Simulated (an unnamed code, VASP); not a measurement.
# GaAs (GaAs(110)) in two plane-wave programs, part 2 of 3

One calculation is typed for both programs; each brings its own data sets and cutoff. How far apart do they land?  The structure shown is the end of the VASP relaxation below.

VASP 6.6.1 and the unnamed code.

So far: Set-up; VASP: relaxation, PBE.

### 3. The unnamed code: single point, PBE

Level of this step: the unnamed code beside VASP: Kohn-Sham DFT, plane waves, PBE (unnamed code).

The unnamed code runs on its default PAW (the set named soft_2) files.

The same cell, functional, mesh and smearing now go to the unnamed code, which takes its cutoff from its data sets.

Contents of input.yaml:

```yaml
crystal:
  lattice:
    - [4.03271865, 0.0, 0.0]
    - [0.0, 5.70312541, 0.0]
    - [0.0, 0.0, 32.39260958]
  atoms:
    - { symbol: Ga, position: [0.0, 0.05843817, 0.26067147] }
    - { symbol: Ga, position: [0.5, 0.48136593, 0.30652648] }
    - { symbol: Ga, position: [0.0, 0.98924016, 0.37420946] }
    - { symbol: Ga, position: [0.5, 0.48849932, 0.43599573] }
    - { symbol: Ga, position: [0.0, 0.99081186, 0.5] }
    - { symbol: Ga, position: [0.5, 0.48849932, 0.56400427] }
    - { symbol: Ga, position: [0.0, 0.98924016, 0.62579054] }
    - { symbol: Ga, position: [0.5, 0.48136593, 0.69347352] }
    - { symbol: Ga, position: [0.0, 0.05843817, 0.73932853] }
    - { symbol: As, position: [0.0, 0.73585473, 0.31094547] }
    - { symbol: As, position: [0.5, 0.27034659, 0.23845895] }
    - { symbol: As, position: [0.0, 0.74090782, 0.43705332] }
    - { symbol: As, position: [0.5, 0.24336537, 0.37213109] }
    - { symbol: As, position: [0.0, 0.74090782, 0.56294668] }
    - { symbol: As, position: [0.5, 0.24315196, 0.5] }
    - { symbol: As, position: [0.0, 0.73585473, 0.68905453] }
    - { symbol: As, position: [0.5, 0.24336537, 0.62786891] }
    - { symbol: As, position: [0.5, 0.27034659, 0.76154105] }
hamiltonian:
  xc: pbe
  pseudopotentials: { kind: paw }
kpoints:
  mp_grid: { grid: [6, 4, 1] }
scf:
  occupations: { method: gaussian, width: 0.03 }
  n_extra_bands: 8
efield:
  axis: 3
  dipole_correction: true
  ramp_width: 0.04
output:
  forces: true
  eigenvalues: true
```

The run is started by

```sh
dft run input.yaml --threads 4 --pin off --max-ram 18432MiB --backend cpu --events-out ev --progress --plain --runs-dir out
```

Numbers of over 12 decimals in the logs are rounded to 6 here.

The program printed:

```text
scf.n_extra_bands = 8 over 126 filled bands (N_el = 252.0): the run solves 134 bands
Engine: dft, aarch64-unknown-linux-gnu
Pseudopotentials: kind: paw
Pseudopotential: Ga, paw, valence charge 13, recommended cutoff 420 eV (normal), Ga.paw
Pseudopotential: As, paw, valence charge 15, recommended cutoff 420 eV (normal), As.paw
Functional definition: PBE
  parameter kappa = 0.804
  parameter beta = 0.066725
  exchange = pbe_x(kappa = kappa, mu = beta*pi^2/3)
  correlation = pbe_c(beta = beta)
Crystal: 18 atoms, lattice volume = 745.001 Å³
Basis set: ecut = 420 eV, 14647 PW (Γ), exchange–correlation on 54×80×450 points (8 copies of the dense FFT grid, shifted against one another)
Bands: 134, of which v1, the nominal top of the filled ones, is band 126 counted from 1 (125 counted from 0)
Symmetry: 2 space group operations
k-points: 12 of 24 (time reversal used)
Non-local potential: Ga, projectors of the file, l = 0: 2, l = 1: 2, l = 2: 3, l = 3: 1
Non-local potential: As, projectors of the file, l = 0: 2, l = 1: 2, l = 2: 3, l = 3: 1
PAW form: soft (Blöchl's): semilocal exchange-correlation on the pseudo side does not see the compensation charge
PAW one-centre angular grid: Ga, 590 points (default); XC on 64 Gauss nodes
PAW one-centre angular grid: As, 590 points (default); XC on 64 Gauss nodes
Initial density: superposition of atomic densities (neutral atoms: chi_scale 0, normalization atom), corrected by the library's trained network
Initial wavefunctions: pseudopotential atomic-orbital guess
Functional: x = pbe(κ = 0.804, μ = 0.219515), c = pbe(β = 0.066725)
SCF iter   1: F=—  HF=-77757.065356 eV  |F-HF|=—  |Δ(HF+E_count)|=         —  Δρ=1.62e-3  dr2=8.22e-2  ethr=1.77e-3  p=0.000 e·Å  D=6.32e-14 V/Å  ΔV_dip=-0.00 eV  dr2_dipole=4.98e-8  V_vac-E_F(+/−)=4.38/4.38 eV  ⟨swp⟩=6.2  Hψ=6053  notcnv=0
efield: sawtooth ramp at fractional position 0.9800 (placed from the atoms, in the widest stretch of the axis that holds none; the zero of the levels goes with the place), width 0.0400; the density the first Hamiltonian is built on has a dipole p = 0.000 e·Å; the dipole correction subtracts the counter field D = 6.32e-14 V/Å, which shifts the + side's vacuum level by -0.00 eV against the − side's; the planar-averaged density in the ramp window peaks in size at 1.2e-5 e/Å³
preconditioner: auto → Resta (q_TF=auto, 2.277 Å⁻¹)  ε∞=2.9  [insulator: Δε(μ)=0.598 eV  Ē_g=12.494 eV  σ=0.030 eV  W_gap=1.00  n_scr=160 (ndim 8)  ℏωp=17.3 eV  f_vac=0.426  D(μ)=0.00/eV (n_scr^D=0)  ε∞_Penn≈2.9  vacuum switching on, ρ_ref=1.1e-2 e/Å³]
SCF iter   2: F=—  HF=-77757.052604 eV  |F-HF|=—  |Δ(HF+E_count)|=   1.28e-2  Δρ=9.40e-4  dr2=6.17e-2  ethr=3.26e-5  p=-0.000 e·Å  D=-2.69e-5 V/Å  ΔV_dip=0.00 eV  dr2_dipole=3.21e-7  V_vac-E_F(+/−)=4.59/4.59 eV  ⟨swp⟩=2.8  Hψ=3068  notcnv=0  defer=23
SCF iter   3: F=—  HF=-77757.047259 eV  |F-HF|=—  |Δ(HF+E_count)|=   5.35e-3  Δρ=6.18e-4  dr2=5.31e-3  ethr=2.45e-5  p=0.000 e·Å  D=1.28e-5 V/Å  ΔV_dip=-0.00 eV  dr2_dipole=5.92e-8  V_vac-E_F(+/−)=4.47/4.47 eV  ⟨swp⟩=2.2  Hψ=1864  notcnv=0  defer=23
SCF iter   4: F=—  HF=-77757.048189 eV  |F-HF|=—  |Δ(HF+E_count)|=   9.29e-4  Δρ=2.87e-4  dr2=8.56e-4  ethr=2.11e-6  p=-0.000 e·Å  D=-4.49e-5 V/Å  ΔV_dip=0.00 eV  dr2_dipole=7.84e-7  V_vac-E_F(+/−)=4.47/4.47 eV  ⟨swp⟩=2.0  Hψ=2635  notcnv=0  defer=23
SCF iter   5: F=—  HF=-77757.047953 eV  |F-HF|=—  |Δ(HF+E_count)|=   2.36e-4  Δρ=1.17e-4  dr2=1.18e-4  ethr=3.40e-7  p=0.000 e·Å  D=3.21e-5 V/Å  ΔV_dip=-0.00 eV  dr2_dipole=4.21e-7  V_vac-E_F(+/−)=4.47/4.47 eV  ⟨swp⟩=2.0  Hψ=2673  notcnv=0  defer=23
SCF iter   6: F=—  HF=-77757.048046 eV  |F-HF|=—  |Δ(HF+E_count)|=   9.33e-5  Δρ=5.19e-5  dr2=3.99e-5  ethr=4.68e-8  p=-0.001 e·Å  D=-2.45e-4 V/Å  ΔV_dip=0.01 eV  dr2_dipole=2.39e-5  V_vac-E_F(+/−)=4.47/4.46 eV  ⟨swp⟩=2.0  Hψ=3097  notcnv=0  defer=23
SCF iter   7: F=—  HF=-77757.047968 eV  |F-HF|=—  |Δ(HF+E_count)|=   7.77e-5  Δρ=2.51e-5  dr2=3.30e-5  ethr=1.58e-8  p=0.001 e·Å  D=2.77e-4 V/Å  ΔV_dip=-0.01 eV  dr2_dipole=3.04e-5  V_vac-E_F(+/−)=4.46/4.47 eV  ⟨swp⟩=2.0  Hψ=3120  notcnv=0  defer=23
SCF iter   8: F=—  HF=-77757.047965 eV  |F-HF|=—  |Δ(HF+E_count)|=   3.65e-6  Δρ=1.18e-5  dr2=2.59e-6  ethr=1.31e-8  p=-0.000 e·Å  D=-3.85e-5 V/Å  ΔV_dip=0.00 eV  dr2_dipole=5.85e-7  V_vac-E_F(+/−)=4.47/4.46 eV  ⟨swp⟩=2.0  Hψ=1802  notcnv=0  defer=23
SCF iter   9: F=—  HF=-77757.047965 eV  |F-HF|=—  |Δ(HF+E_count)|=   5.86e-7  Δρ=5.77e-6  dr2=2.34e-7  ethr=1.03e-9  p=-0.000 e·Å  D=-4.96e-6 V/Å  ΔV_dip=0.00 eV  dr2_dipole=9.57e-9  V_vac-E_F(+/−)=4.46/4.46 eV  ⟨swp⟩=2.0  Hψ=2461  notcnv=0  defer=23
SCF iter  10: F=-77757.047966 eV  HF=-77757.047966 eV  |F-HF|=3.52e-8  |Δ(HF+E_count)|=   4.22e-7  Δρ=1.97e-6  dr2=7.17e-8  ethr=3.97e-11  p=-0.000 e·Å  D=-1.17e-6 V/Å  ΔV_dip=0.00 eV  dr2_dipole=6.08e-10  V_vac-E_F(+/−)=4.46/4.46 eV  ⟨swp⟩=9.1  Hψ=6667  notcnv=0
SCF 1 converged in 10 iterations: F = -77757.047966 eV  dr2 = 7.17e-8
  greatest PAW one-centre occupation: 0.999 electrons in one spin orbital (limit 2), on the As atom at site 17 (counted from 0), in its partial waves of l = 2
SCF converged after 10 iterations
Free energy (F): -77757.047966 eV
Harris-Foulkes:  -77757.047966 eV  (|F-HF|=3.52e-8)
Internal energy: -77757.047966 eV  (E = F + TS)
E sigma→0 (E₀):  -77757.047966 eV
Fermi energy:    2.626337 eV
Dipole field:    D = 0.000016 V/Å  (p = 0.000066 e·Å, saw-weighted, corrected)
Work function:   Φ+ = 4.4636 eV   Φ− = 4.4641 eV
Levels:          The Fermi level and band energies are counted from a zero that moves with the ramp; work functions are not
--- Per-component energies (eV) ---
  E_band       = -4265.655282
  E_kinetic    = 1959.799086
  E_local      = -289630.468560  (includes V_loc(G=0)·N_el)
  E_nonlocal   = -2214.922282
  E_hartree    = 144229.055395
  E_xc         = -1329.010749
  E_vxc        = -1227.047983  (∫ρ·V_xc dr)
  E_paw        = -34415.137998  (= ΣΔE_a)
  E_vpaw       = -1611.079834  (= ΣTr[D̂ρ^β])
  E_aug_tail   = -0.001002  (compensation charges beyond the density's cutoff)
  E_efield     = 0.000000  (sawtooth field / dipole correction)
  E_vefield    = 0.000000  (∫n·V_field dr)
  E_ewald      = 103643.638144
  E_smearing   = -0.000000  (= −TS)
  E_closure    = -0.000000  (closes the sum)
  Σ components = -77757.047966   (vs F -77757.047966, Δ=0.00e0)
--- Forces (eV/Å), atoms counted from 1 ---
  atom   1  Ga     0.00000000     0.02193709     0.00025408
  atom   2  Ga     0.00000000     0.03246051     0.01801949
  atom   3  Ga     0.00000000     0.00361097    -0.00718433
  atom   4  Ga     0.00000000    -0.00005910     0.01745853
  atom   5  Ga     0.00000000     0.00539461     0.00000779
  atom   6  Ga     0.00000000    -0.00005562    -0.01744451
  atom   7  Ga     0.00000000     0.00361547     0.00719368
  atom   8  Ga     0.00000000     0.03246464    -0.01801398
  atom   9  Ga     0.00000000     0.02194005    -0.00025300
  atom  10  As     0.00000000     0.02111495    -0.01658911
  atom  11  As     0.00000000    -0.04273905     0.09711557
  atom  12  As     0.00000000    -0.00829358    -0.00574405
  atom  13  As     0.00000000    -0.02196388     0.02138559
  atom  14  As     0.00000000    -0.00829458     0.00572763
  atom  15  As     0.00000000    -0.01751579    -0.00000972
  atom  16  As     0.00000000     0.02111302     0.01658336
  atom  17  As     0.00000000    -0.02196615    -0.02139714
  atom  18  As     0.00000000    -0.04273879    -0.09711631
  max |Σ_I F_I| component: 2.48e-5 eV/Å
--- Band table (eV; the first three rows and the last of 12) ---
  k-point 0: bands = [... 122 lower, 1.9676, 2.0247, 2.1945, 2.3019, 2.9508, 3.7393, 3.8457, 3.9249, ... 4 higher]
  k-point 1: bands = [... 122 lower, 1.7473, 1.7484, 1.7511, 1.7577, 3.6112, 3.6248, 3.7203, 3.9811, ... 4 higher]
  k-point 2: bands = [... 122 lower, 1.2844, 1.3112, 1.3459, 1.3904, 3.2328, 3.4334, 3.4724, 3.8737, ... 4 higher]
  k-point 11: bands = [... 122 lower, 0.9793, 1.0472, 1.3840, 1.4050, 3.0585, 3.6344, 3.6457, 4.6749, ... 4 higher]
```

Run time: 53 s. Hardware: 4 threads of Arm Neoverse V1, shared host; peak memory 2.5 GiB; 3.4 min of CPU time.

### 4. Differences

Known differences besides the PAW data sets themselves: the data sets hold 252 valence electrons in the unnamed code (default PAW (the set named soft_2) files) and 72 in VASP; the cutoff is 420 eV in the unnamed code and 320 eV in VASP (PREC = Normal, projectors in real space); VASP leaves aspherical gradient terms in its spheres out (LASPH is not set), the unnamed code keeps them. Total energies have different zeros and are not compared.

The two programs side by side:

```csv
quantity,unnamed code,VASP,difference
gap on the k mesh (eV),0.649,0.683,-0.034
```

At this near-relaxed geometry the largest component of a force difference is 72 meV/Å.

### 5. What moves the difference

The difference is large enough to ask for its cause, so further runs change the set-up of one program at a time, as the table lists.

```csv
run,r.m.s. force difference (meV/Å)
as above,18
norm-conserving potentials (cutoff 1143 eV),16
```

The further unnamed-code run took 4 min on 4 threads of Arm Neoverse V1, shared host.

### 6. The unnamed code: band structure, PBE

The same path points are solved in both programs, so levels can be compared one by one.

Contents of input.yaml:

```yaml
crystal:
  lattice:
    - [4.0327186493, 0.0, 0.0]
    - [0.0, 5.7031254071, 0.0]
    - [0.0, 0.0, 32.3926095776]
  atoms:
    - { symbol: Ga, position: [0.0, 0.0584381682, 0.2606714721] }
    - { symbol: Ga, position: [0.5, 0.4813659319, 0.3065264792] }
    - { symbol: Ga, position: [0.0, 0.9892401583, 0.3742094568] }
    - { symbol: Ga, position: [0.5, 0.48849932, 0.4359957253] }
    - { symbol: Ga, position: [0.0, 0.9908118625, 0.5] }
    - { symbol: Ga, position: [0.5, 0.48849932, 0.5640042747] }
    - { symbol: Ga, position: [0.0, 0.9892401583, 0.6257905432] }
    - { symbol: Ga, position: [0.5, 0.4813659319, 0.6934735208] }
    - { symbol: Ga, position: [0.0, 0.0584381682, 0.7393285279] }
    - { symbol: As, position: [0.0, 0.7358547327, 0.3109454688] }
    - { symbol: As, position: [0.5, 0.270346589, 0.2384589451] }
    - { symbol: As, position: [0.0, 0.7409078165, 0.437053316] }
    - { symbol: As, position: [0.5, 0.2433653711, 0.3721310945] }
    - { symbol: As, position: [0.0, 0.7409078165, 0.562946684] }
    - { symbol: As, position: [0.5, 0.2431519622, 0.5] }
    - { symbol: As, position: [0.0, 0.7358547327, 0.6890545312] }
    - { symbol: As, position: [0.5, 0.2433653711, 0.6278689055] }
    - { symbol: As, position: [0.5, 0.270346589, 0.7615410549] }
hamiltonian:
  xc: pbe
  pseudopotentials: { kind: paw }
kpoints:
  mp_grid: { grid: [6, 4, 1] }
  band_path:
    path:
      - [0.0, 0.0, 0.0]
      - [0.07692, 0.0, 0.0]
      - [0.15385, 0.0, 0.0]
      - [0.26923, 0.0, 0.0]
      - [0.34615, 0.0, 0.0]
      - [0.42308, 0.0, 0.0]
      - [0.5, 0.0, 0.0]
      - [0.5, 0.07692, 0.0]
      - [0.5, 0.19231, 0.0]
      - [0.5, 0.26923, 0.0]
      - [0.5, 0.34615, 0.0]
      - [0.5, 0.46154, 0.0]
      - [0.5, 0.5, 0.0]
      - [0.42308, 0.5, 0.0]
      - [0.30769, 0.5, 0.0]
      - [0.23077, 0.5, 0.0]
      - [0.11538, 0.5, 0.0]
      - [0.03846, 0.5, 0.0]
      - [0.0, 0.5, 0.0]
      - [0.0, 0.38462, 0.0]
      - [0.0, 0.30769, 0.0]
      - [0.0, 0.23077, 0.0]
      - [0.0, 0.11538, 0.0]
      - [0.0, 0.03846, 0.0]
      - [0.03846, 0.03846, 0.0]
      - [0.11538, 0.11538, 0.0]
      - [0.19231, 0.19231, 0.0]
      - [0.30769, 0.30769, 0.0]
      - [0.38462, 0.38462, 0.0]
      - [0.5, 0.5, 0.0]
    npoints: 1
scf:
  occupations: { method: gaussian, width: 0.03 }
  n_extra_bands: 15
efield:
  axis: 3
  dipole_correction: true
  ramp_width: 0.04
output:
  forces: true
  eigenvalues: true
```

The program printed:

```text
[...]
Crystal: 18 atoms, lattice volume = 745.001 Å³
Basis set: ecut = 420 eV, 14647 PW (Γ), exchange–correlation on 54×80×450 points (8 copies of the dense FFT grid, shifted against one another)
Bands: 141, of which v1, the nominal top of the filled ones, is band 126 counted from 1 (125 counted from 0)
Symmetry: 2 space group operations
[...]
k-point 0: bands = [... 122 lower, 1.9676, 2.0248, 2.1945, 2.3019, 2.9508, 3.7393, 3.8458, 3.9249, ... 11 higher]
  k-point 1: bands = [... 122 lower, 1.7473, 1.7484, 1.7511, 1.7577, 3.6112, 3.6248, 3.7203, 3.9812, ... 11 higher]
  k-point 2: bands = [... 122 lower, 1.2844, 1.3112, 1.3459, 1.3904, 3.2328, 3.4334, 3.4724, 3.8738, ... 11 higher]
  k-point 11: bands = [... 122 lower, 0.9793, 1.0472, 1.3840, 1.4050, 3.0585, 3.6345, 3.6458, 4.6749, ... 11 higher]
[key lines of the parts left out:]
SCF converged after 10 iterations
Free energy (F): -77757.047966 eV
Fermi energy:    2.626342 eV
Dipole field:    D = 0.000024 V/Å  (p = 0.000101 e·Å, saw-weighted, corrected)
Work function:   Φ+ = 4.4635 eV   Φ− = 4.4643 eV
```

Elapsed: 2.1 min, on 4 threads; peak memory 3.5 GiB; 8.2 min of CPU time.

(Continued in part 3 of 3.)

[Lines on the potential files, build, host, timing and source positions are cut from VASP's logs without a mark.]

[Logs are printed without paths, hosts, clocks, repeated set-up lines and the standing remarks that a program may print on its own settings, such as how far it seeks lower states.]

[Hosts, paths, dates, database ids (printed as entryN), source tags and the programs' standing remarks are cut or masked in the printed files.]
